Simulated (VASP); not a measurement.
Calculation: PBEsol GGA, VASP's PBE PAW potentials (set 64) (plane waves; VASP).

Input for VASP

POSCAR:
```
Tb
1
   -3.0132837576     3.0132837576     1.6624912463
    3.0132837576    -3.0132837576     1.6624912463
    3.0132837576     3.0132837576    -1.6624912463
Tb
2
Direct
  0.7500000000   0.2500000000   0.5000000000
  0.0000000000   0.0000000000   0.0000000000
```

### KPOINTS
```
k-points along high-symmetry lines
11
Line-mode
Reciprocal
  0.000000   0.000000   0.000000 ! GAMMA
  0.000000   0.000000   0.500000 ! X

  0.000000   0.000000   0.500000 ! X
 -0.500000   0.500000   0.500000 ! M

 -0.500000   0.500000   0.500000 ! M
  0.000000   0.000000   0.000000 ! GAMMA

  0.000000   0.000000   0.000000 ! GAMMA
  0.324423   0.324423  -0.324423 ! Z

 -0.324423   0.675577   0.324423 ! Z_0
 -0.500000   0.500000   0.500000 ! M

  0.000000   0.000000   0.500000 ! X
  0.250000   0.250000   0.250000 ! P

  0.250000   0.250000   0.250000 ! P
  0.000000   0.500000   0.000000 ! N

  0.000000   0.500000   0.000000 ! N
  0.000000   0.000000   0.000000 ! GAMMA
```

**INCAR**
```
SYSTEM=Tb
PREC=Accurate; ENCUT=400; LREAL=.FALSE.
LASPH=.TRUE.; ICHARG=11
EDIFF=1E-7; NELM=100; ALGO=Normal
LMAXMIX=6
ISMEAR=0; SIGMA=0.05
GGA=PS
LWAVE=.FALSE.; LCHARG=.FALSE.; LORBIT=11
```

POTCAR, in this order: Tb_3 (PBE.64 set). Program: vasp_std. Read from the step before: CHGCAR.

Output of the run:

File OSZICAR:
```
       N       E                     dE             d eps       ncg     rms          rms(c)
DAV:   1     0.383826790806E+02    0.38383E+02   -0.76712E+03  2288   0.100E+03
DAV:   2    -0.800155262171E+01   -0.46384E+02   -0.45106E+02  2513   0.236E+02
DAV:   3    -0.990703949500E+01   -0.19055E+01   -0.17707E+01  3141   0.290E+01
DAV:   4    -0.994431802513E+01   -0.37279E-01   -0.37120E-01  2737   0.429E+00
DAV:   5    -0.994532507028E+01   -0.10070E-02   -0.10021E-02  3449   0.538E-01
DAV:   6    -0.994534022011E+01   -0.15150E-04   -0.15148E-04  2889   0.572E-02
DAV:   7    -0.994534089361E+01   -0.67350E-06   -0.67315E-06  3482   0.928E-03
DAV:   8    -0.994534092178E+01   -0.28177E-07   -0.28006E-07  2342   0.150E-03
   1 F= -.99453409E+01 E0= -.99441085E+01  d E =-.246487E-02
```

OUTCAR:
```
 val. band max:        3.2634282298   @ k =   0.0324   0.0324  -0.0324

 cond. band min:       3.2960459445   @ k =   0.0000   0.0000   0.4500



 k-point     1 :       0.0000    0.0000    0.0000
  band No.  band energies     occupation
      1     -19.7718      2.00000
      2     -19.7718      2.00000
      3     -18.7980      2.00000
      4     -18.7821      2.00000
      5     -18.7623      2.00000
      6     -18.7623      2.00000
      7      -1.5335      2.00000
      8       1.0929      2.00000
      9       2.9346      2.00000
     10       3.0785      2.00000
     11       4.0970      0.00000
     12       7.0058      0.00000
     13       7.0209      0.00000

 k-point     2 :       0.0000    0.0000    0.0500
  band No.  band energies     occupation
      1     -19.7671      2.00000
      2     -19.7667      2.00000
      3     -18.8175      2.00000
      4     -18.7814      2.00000
      5     -18.7704      2.00000
      6     -18.7494      2.00000
      7      -1.4994      2.00000
      8       1.1185      2.00000
      9       2.9523      2.00000
     10       3.0608      2.00000
     11       4.0748      0.00000
     12       7.0333      0.00000
     13       7.1014      0.00000

 k-point     3 :       0.0000    0.0000    0.1000
  band No.  band energies     occupation
      1     -19.7532      2.00000
      2     -19.7518      2.00000
      3     -18.8541      2.00000
      4     -18.7945      2.00000
      5     -18.7794      2.00000
      6     -18.7324      2.00000
      7      -1.3981      2.00000
      8       1.1934      2.00000
      9       3.0055      2.00000
     10       3.0113      2.00000
     11       4.0135      0.00000
     12       7.0800      0.00000
     13       7.2003      0.00000

 k-point     4 :       0.0000    0.0000    0.1500
  band No.  band energies     occupation
      1     -19.7301      2.00000
      2     -19.7273      2.00000
      3     -18.8990      2.00000
      4     -18.8333      2.00000
...
```

The 4f electrons are frozen in the core of the lanthanide potential, so 4f levels and their magnetism are missing. The run gives a metal: the "cond. band min" in OUTCAR is a partly filled level (occupation 0.62), so the two band edges printed there don't bound a gap. The density is held fixed in this step, so its total energy and stress have no physical meaning.

The structure was generated: Tb was put into the beta-Sn type (I4_1/amd), which need not be its known phase. It was relaxed first, which changed the volume by -10 %.
